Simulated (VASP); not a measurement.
Calculation: PBE GGA, VASP's PBE PAW potentials (set 64) (plane waves; VASP).

VASP input:

File KPOINTS:
```
Automatic mesh
0
Gamma
7 7 4
0 0 0
```

INCAR:
```
SYSTEM=HfS2
PREC=Accurate; ENCUT=520; LREAL=.FALSE.
LASPH=.TRUE.
EDIFF=1E-7; NELM=100; ALGO=Normal
LMAXMIX=6
ISMEAR=0; SIGMA=0.05
GGA=PE
IBRION=2; NSW=30; ISIF=4
EDIFFG=-0.01
LWAVE=.FALSE.; LCHARG=.FALSE.
```

POSCAR:
```
HfS2
1
    1.8059632025    -3.1280198067     0.0000000000
    1.8059632025     3.1280198067     0.0000000000
    0.0000000000     0.0000000000     6.4403471817
Hf S
1 2
Direct
  0.0000000000   0.0000000000   0.0000000000
  0.3333330000   0.6666670000   0.2215855998
  0.6666670000   0.3333330000   0.7784144002
```

POTCAR, in this order: Hf_pv S (PBE.64 set). Program: vasp_std.

What VASP printed:

File OUTCAR:
```
 ion  position               nearest neighbor table
   1  0.000  0.000  0.000-   2 2.53   3 2.53   3 2.53   2 2.53   3 2.53   2 2.53
   2  0.333  0.667  0.222-   1 2.53   1 2.53   1 2.53
   3  0.667  0.333  0.778-   1 2.53   1 2.53   1 2.53
  LATTYP: Found a hexagonal cell.
 ALAT       =     3.6119262174
 C/A-ratio  =     1.7830782785
 Subroutine PRICEL returns:
 Original cell was already a primitive cell.
 Subroutine GETGRP returns: Found 12 space group operations
The static configuration has the point symmetry D_3d.
The dynamic configuration has the point symmetry D_3d.
 Subroutine INISYM returns: Found 12 space group operations
 Subroutine IBZKPT returns following result:
 Found     28 irreducible k-points:

 Following reciprocal coordinates:
            Coordinates               Weight
  0.000000  0.000000  0.000000      1.000000
  0.142857 -0.000000  0.000000      6.000000
  0.285714  0.000000  0.000000      6.000000
  0.428571  0.000000  0.000000      6.000000
  0.142857  0.142857  0.000000      6.000000
  0.285714  0.142857  0.000000     12.000000
  0.428571  0.142857  0.000000      6.000000
...
```

OSZICAR:
```
       N       E                     dE             d eps       ncg     rms          rms(c)
DAV:   1     0.992497672087E+02    0.99250E+02   -0.11063E+04   848   0.129E+03
DAV:   2    -0.184809704379E+02   -0.11773E+03   -0.11550E+03  1057   0.259E+02
DAV:   3    -0.246210267079E+02   -0.61401E+01   -0.61274E+01  1176   0.539E+01
DAV:   4    -0.246986762772E+02   -0.77650E-01   -0.77626E-01  1106   0.706E+00
DAV:   5    -0.247007022291E+02   -0.20260E-02   -0.20256E-02  1197   0.104E+00    0.514E+01
DAV:   6    -0.230140168987E+02    0.16867E+01   -0.54296E+00  1001   0.119E+01    0.380E+01
DAV:   7    -0.229808228651E+02    0.33194E-01   -0.19277E+00  1092   0.865E+00    0.351E+00
DAV:   8    -0.229094012282E+02    0.71422E-01   -0.35655E-01   973   0.372E+00    0.192E+00
DAV:   9    -0.229075704578E+02    0.18308E-02   -0.30750E-02  1288   0.116E+00    0.923E-01
DAV:  10    -0.229075597755E+02    0.10682E-04   -0.30638E-03  1113   0.314E-01    0.347E-01
DAV:  11    -0.229076693464E+02   -0.10957E-03   -0.70483E-04  1176   0.158E-01    0.295E-01
DAV:  12    -0.229076466188E+02    0.22728E-04   -0.97689E-05  1141   0.566E-02    0.113E-01
DAV:  13    -0.229076481091E+02   -0.14903E-05   -0.12395E-05  1115   0.239E-02    0.193E-02
DAV:  14    -0.229076493114E+02   -0.12023E-05   -0.17377E-06  1148   0.978E-03    0.947E-03
DAV:  15    -0.229076493049E+02    0.65568E-08   -0.15295E-07   983   0.293E-03
   1 F= -.22907649E+02 E0= -.22907649E+02  d E =-.229076E+02
       N       E                     dE             d eps       ncg     rms          rms(c)
DAV:   1    -0.229157610717E+02   -0.81118E-02   -0.81325E-01   847   0.474E+00    0.115E+00
DAV:   2    -0.229179311276E+02   -0.21701E-02   -0.37496E-02   966   0.123E+00    0.657E-01
DAV:   3    -0.229177018560E+02    0.22927E-03   -0.13100E-03  1141   0.242E-01    0.241E-01
DAV:   4    -0.229176818492E+02    0.20007E-04   -0.25382E-04  1064   0.911E-02    0.880E-02
DAV:   5    -0.229176817415E+02    0.10773E-06   -0.14243E-05  1078   0.251E-02    0.209E-02
DAV:   6    -0.229176803535E+02    0.13881E-05   -0.62049E-06  1057   0.147E-02    0.139E-02
DAV:   7    -0.229176804737E+02   -0.12029E-06   -0.12247E-06  1085   0.598E-03    0.696E-03
DAV:   8    -0.229176804258E+02    0.47956E-07   -0.28882E-07   840   0.307E-03
   2 F= -.22917680E+02 E0= -.22917680E+02  d E =-.100311E-01
       N       E                     dE             d eps       ncg     rms          rms(c)
DAV:   1    -0.229187855836E+02   -0.11051E-02   -0.61420E-01   840   0.411E+00    0.990E-01
DAV:   2    -0.229204361356E+02   -0.16506E-02   -0.28495E-02   924   0.107E+00    0.571E-01
DAV:   3    -0.229202755982E+02    0.16054E-03   -0.93525E-04  1148   0.207E-01    0.214E-01
DAV:   4    -0.229202562469E+02    0.19351E-04   -0.18933E-04  1057   0.781E-02    0.773E-02
DAV:   5    -0.229202561511E+02    0.95739E-07   -0.10314E-05  1113   0.218E-02    0.186E-02
DAV:   6    -0.229202551122E+02    0.10390E-05   -0.54683E-06  1050   0.135E-02    0.119E-02
DAV:   7    -0.229202551973E+02   -0.85092E-07   -0.73753E-07  1078   0.469E-03
   3 F= -.22920255E+02 E0= -.22920255E+02  d E =-.126059E-01
       N       E                     dE             d eps       ncg     rms          rms(c)
DAV:   1    -0.229289105248E+02   -0.86554E-02   -0.39279E-01   840   0.427E+00    0.727E-01
DAV:   2    -0.229235558319E+02    0.53547E-02   -0.21215E-02  1078   0.100E+00    0.324E-01
DAV:   3    -0.229226831972E+02    0.87263E-03   -0.24265E-03  1108   0.280E-01    0.145E-01
DAV:   4    -0.229224964043E+02    0.18679E-03   -0.37248E-04  1105   0.118E-01    0.874E-02
DAV:   5    -0.229224377921E+02    0.58612E-04   -0.14861E-04  1043   0.721E-02    0.373E-02
DAV:   6    -0.229224421684E+02   -0.43763E-05   -0.14607E-05  1078   0.272E-02    0.181E-02
DAV:   7    -0.229224438697E+02   -0.17012E-05   -0.35423E-06  1015   0.109E-02    0.646E-03
DAV:   8    -0.229224442821E+02   -0.41242E-06   -0.49827E-07  1022   0.488E-03    0.209E-03
DAV:   9    -0.229224444374E+02   -0.15537E-06   -0.18698E-07   853   0.294E-03    0.745E-04
DAV:  10    -0.229224444438E+02   -0.63626E-08   -0.14893E-08   532   0.898E-04
   4 F= -.22922444E+02 E0= -.22922444E+02  d E =-.218925E-02
       N       E                     dE             d eps       ncg     rms          rms(c)
DAV:   1    -0.229278085167E+02   -0.53641E-02   -0.29157E-01   840   0.368E+00    0.627E-01
DAV:   2    -0.229238685615E+02    0.39400E-02   -0.15652E-02  1078   0.860E-01    0.280E-01
DAV:   3    -0.229232195806E+02    0.64898E-03   -0.18013E-03  1101   0.240E-01    0.125E-01
DAV:   4    -0.229230812939E+02    0.13829E-03   -0.28190E-04  1119   0.103E-01    0.752E-02
DAV:   5    -0.229230395743E+02    0.41720E-04   -0.10566E-04  1043   0.608E-02    0.326E-02
DAV:   6    -0.229230427619E+02   -0.31876E-05   -0.10713E-05  1057   0.232E-02    0.157E-02
DAV:   7    -0.229230440144E+02   -0.12525E-05   -0.25462E-06  1015   0.921E-03    0.579E-03
DAV:   8    -0.229230443063E+02   -0.29191E-06   -0.36027E-07  1008   0.411E-03    0.186E-03
DAV:   9    -0.229230444305E+02   -0.12419E-06   -0.14772E-07   707   0.261E-03    0.615E-04
DAV:  10    -0.229230444351E+02   -0.45436E-08   -0.13049E-08   462   0.894E-04
   5 F= -.22923044E+02 E0= -.22923044E+02  d E =-.278924E-02
```

### OUTCAR
```
------------------------ aborting loop because EDIFF is reached ----------------------------------------
  FORCE on cell =-STRESS in cart. coord.  units (eV):
  Direction    XX          YY          ZZ          XY          YZ          ZX
  --------------------------------------------------------------------------------------
  Total        0.1512528      0.1512528      0.1451159      0.0000000      0.0000000      0.0000000
  in kB        3.3304006      3.3304001      3.1952719      0.0000000      0.0000000      0.0000000
  external PRESSURE =       3.2853575 kB  Pullay stress =       0.0000000 kB
  volume of cell :       72.76
      direct lattice vectors                 reciprocal lattice vectors
     1.819213997 -3.150970824  0.000000000     0.274843972 -0.158681253 -0.000000000
     1.819213997  3.150970824 -0.000000000     0.274843972  0.158681253 -0.000000000
     0.000000000  0.000000000  6.346868500     0.000000000  0.000000000  0.157558015
  FREE ENERGIE OF THE ION-ELECTRON SYSTEM (eV)
  ---------------------------------------------------
  free  energy   TOTEN  =       -22.9230444351 eV

  energy  without entropy=      -22.9230444351  energy(sigma->0) =      -22.92304444

 reached required accuracy - stopping structural energy minimisation
```
(Selected blocks of OUTCAR.)

### CONTCAR
```
HfS2
   1.00000000000000
     1.8192139968425916   -3.1509708243697867    0.0000000000000000
     1.8192139968425916    3.1509708243697867   -0.0000000000000000
     0.0000000000000000    0.0000000000000000    6.3468685004810919
  Hf              S
     1     2
Direct
     0.0000000000000000    0.0000000000000000    0.0000000000000000
     0.3333330000000032    0.6666669999999968    0.2277325551253571
     0.6666669999999968    0.3333330000000032    0.7722674448746430
```

File OUTCAR:
```
 val. band max:        2.4182358079   @ k =   0.0000   0.0000   0.0000

 cond. band min:       3.6597742678   @ k =   0.4286   0.0000   0.5000


 Fermi energy:         2.7029965043

 k-point     1 :       0.0000    0.0000    0.0000
  band No.  band energies     occupation
      1     -28.2593      2.00000
      2     -28.1474      2.00000
      3     -28.1474      2.00000
      4     -10.4443      2.00000
      5      -8.9236      2.00000
      6      -1.9537      2.00000
      7      -0.2040      2.00000
      8      -0.2040      2.00000
      9       2.1719      2.00000
     10       2.4182      2.00000
     11       2.4182      2.00000
     12       4.4922      0.00000
     13       4.4922      0.00000
     14       5.1037      0.00000
     15       7.8378      0.00000

 k-point     2 :       0.1429   -0.0000    0.0000
  band No.  band energies     occupation
      1     -28.2525      2.00000
      2     -28.1830      2.00000
      3     -28.1554      2.00000
      4     -10.2169      2.00000
      5      -8.9486      2.00000
      6      -1.6848      2.00000
      7      -0.5056      2.00000
      8      -0.0902      2.00000
      9       1.1905      2.00000
     10       1.9467      2.00000
     11       2.3028      2.00000
     12       4.4379      0.00000
     13       5.0917      0.00000
     14       5.4660      0.00000
     15       7.5180      0.00000

 k-point     3 :       0.2857    0.0000    0.0000
  band No.  band energies     occupation
      1     -28.2624      2.00000
      2     -28.2365      2.00000
      3     -28.1734      2.00000
      4      -9.6685      2.00000
      5      -8.9892      2.00000
      6      -1.3071      2.00000
      7      -0.7003      2.00000
      8      -0.3366      2.00000
      9       0.0785      2.00000
     10       1.4155      2.00000
     11       1.8365      2.00000
     12       4.0392      0.00000
     13       5.9126      0.00000
     14       6.1472      0.00000
     15       8.0711      0.00000
...
```

Without a dispersion term in the relaxation, distances and binding between the weakly bound layers, chains or molecules are unreliable, and so is what depends on them. Unless said otherwise, spin-orbit coupling is left out, though it shifts the bands of the heavy elements here.

The compound is HfS2 in the 1T layered structure. This cell is one point of a volume scan, at 0.97 of the reference volume. Symmetry was kept, so distortions that lower it aren't found.
